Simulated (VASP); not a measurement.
## SiC (relaxed from the rock salt structure, space group Fm-3m): computed properties

Calculation: PBEsol GGA, VASP's PBE PAW potentials (set 64) (plane waves; VASP).

For SiC, the space group comes out as Fm-3m (225) and the cell is a = b = c = 4.0346 Å, α = β = γ = 90.00°. The volume per atom is 8.21 Å³/atom, the band gap (over mesh and band path) is none (metal, semimetal or under 0.01 eV) and the density is 4.06 g/cm³.

```yaml
crystal:
  lattice:
    - [0.00000, 2.01730, 2.01730]
    - [2.01730, 0.00000, 2.01730]
    - [2.01730, 2.01730, 0.00000]
  atoms:
    - { symbol: Si, position: [0.00000, 0.00000, 0.00000] }
    - { symbol: C, position: [0.50000, 0.50000, 0.50000] }
```

The structure was generated: SiC was put into the rock salt type (Fm-3m), which need not be its known phase. It was relaxed first. Symmetry was kept, so distortions that lower it aren't found.
